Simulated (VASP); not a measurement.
Output of a VASP run:

### OSZICAR
```
       N       E                     dE             d eps       ncg     rms          rms(c)
DAV:   1    -0.705968115681E+02   -0.70597E+02   -0.16055E-03  4280   0.183E-01    0.276E-01
DAV:   2    -0.706672722297E+02   -0.70461E-01   -0.24395E-01  4952   0.204E+00    0.344E+00
DAV:   3    -0.705982250762E+02    0.69047E-01   -0.28436E-01  5504   0.203E+00    0.521E-01
DAV:   4    -0.705962836265E+02    0.19414E-02   -0.66879E-03  3968   0.368E-01    0.447E-02
DAV:   5    -0.705963303389E+02   -0.46712E-04   -0.30611E-04  3944   0.851E-02    0.773E-02
DAV:   6    -0.705963010770E+02    0.29262E-04   -0.45842E-05  3792   0.420E-02    0.460E-02
DAV:   7    -0.705962902733E+02    0.10804E-04   -0.29092E-05  3368   0.219E-02    0.158E-02
DAV:   8    -0.705962895585E+02    0.71479E-06   -0.42400E-06  2224   0.106E-02
   1 F= -.70596290E+02 E0= -.70599607E+02  d E =0.995327E-02
```

File OUTCAR:
```
------------------------ aborting loop because EDIFF is reached ----------------------------------------
  FORCE on cell =-STRESS in cart. coord.  units (eV):
  Direction    XX          YY          ZZ          XY          YZ          ZX
  --------------------------------------------------------------------------------------
  Total       -5.2700512     -0.7763352     -1.0278338      0.0000000      0.0000000      0.0000000
  in kB      -23.7091333     -3.4926101     -4.6240628      0.0000000      0.0000000      0.0000000
  external PRESSURE =     -10.6086020 kB  Pullay stress =       0.0000000 kB
  volume of cell :      356.13
      direct lattice vectors                 reciprocal lattice vectors
     2.804897409  0.000000000  0.000000000     0.356519278  0.000000000  0.000000000
     0.000000000  3.966723358  0.000000000     0.000000000  0.252097237  0.000000000
     0.000000000  0.000000000 32.008169777     0.000000000  0.000000000  0.031242024
 POSITION                                       TOTAL-FORCE (eV/Angst)
 -----------------------------------------------------------------------------------
      0.00000      0.00000      8.41185         0.000000      0.000000      0.010789
      1.40245      1.98336      9.58356         0.000000      0.000000      0.026397
      0.00000      0.00000     11.11564         0.000000      0.000000      0.019672
      1.40245      1.98336     12.48619         0.000000      0.000000      0.021921
      0.00000      0.00000     13.89445         0.000000      0.000000     -0.001474
      1.40245      1.98336     15.31174         0.000000      0.000000      0.018707
      0.00000      0.00000     16.69643         0.000000      0.000000     -0.018707
      1.40245      1.98336     18.11372         0.000000      0.000000      0.001474
      0.00000      0.00000     19.52198         0.000000      0.000000     -0.021921
      1.40245      1.98336     20.89253         0.000000      0.000000     -0.019672
      0.00000      0.00000     22.42461         0.000000      0.000000     -0.026397
      1.40245      1.98336     23.59632         0.000000      0.000000     -0.010789
 -----------------------------------------------------------------------------------
    total drift:                                0.000000     -0.000000     -0.000000
  FREE ENERGIE OF THE ION-ELECTRON SYSTEM (eV)
  ---------------------------------------------------
  free  energy   TOTEN  =       -70.5962895585 eV

  energy  without entropy=      -70.6062428278  energy(sigma->0) =      -70.59960731

 total charge

# of ion       s       p       d       tot
------------------------------------------
    1        0.631   0.402   8.069   9.102
    2        0.631   0.546   7.994   9.171
    3        0.621   0.564   8.007   9.192
    4        0.616   0.558   8.030   9.204
    5        0.621   0.573   8.009   9.202
    6        0.620   0.569   8.020   9.209
    7        0.620   0.569   8.020   9.209
    8        0.621   0.573   8.009   9.202
    9        0.616   0.558   8.030   9.204
   10        0.621   0.564   8.007   9.192
   11        0.631   0.546   7.994   9.171
   12        0.631   0.402   8.069   9.102
--------------------------------------------------
tot          7.480   6.423  96.256 110.160
```
(Selected blocks of OUTCAR.)

File POSCAR:
```
Pt(110) slab
1
    2.8048974085     0.0000000000     0.0000000000
    0.0000000000     3.9667233584     0.0000000000
    0.0000000000     0.0000000000    32.0081697767
Pt
12
Direct
  0.0000000000   0.0000000000   0.2628033387
  0.5000000000   0.5000000000   0.2994096631
  0.0000000000   0.0000000000   0.3472751410
  0.5000000000   0.5000000000   0.3900939402
  0.0000000000   0.0000000000   0.4340908671
  0.5000000000   0.5000000000   0.4783695990
  0.0000000000   0.0000000000   0.5216304010
  0.5000000000   0.5000000000   0.5659091329
  0.0000000000   0.0000000000   0.6099060598
  0.5000000000   0.5000000000   0.6527248590
  0.0000000000   0.0000000000   0.7005903369
  0.5000000000   0.5000000000   0.7371966613
```

Reconstruct the remaining input files.

Several could match; the one computed here: the input of the run itself, PBE GGA, plane waves, VASP's PBE PAW potentials (set 64).

KPOINTS:
```
Automatic mesh
0
Gamma
10 7 1
0 0 0
```

### INCAR
```
SYSTEM = Pt(110) slab
PREC = Normal
ENCUT = 400
EDIFF = 1E-6
NELM = 100
ALGO = Normal
LREAL = .FALSE.
LASPH = .TRUE.
ISMEAR = 1
SIGMA = 0.1
GGA = PE
LMAXMIX = 6
LWAVE = .FALSE.
LCHARG = .FALSE.
NELMIN = 4
LDIPOL = .TRUE.
IDIPOL = 3
DIPOL = 0.5 0.5 0.5
LVHAR = .TRUE.
LORBIT = 11
```

POTCAR, in this order: Pt (PBE.64 set). Program: vasp_std. Read from the step before: WAVECAR.

The cell is a thin slab with vacuum, built from Pt (fcc): (110) face.
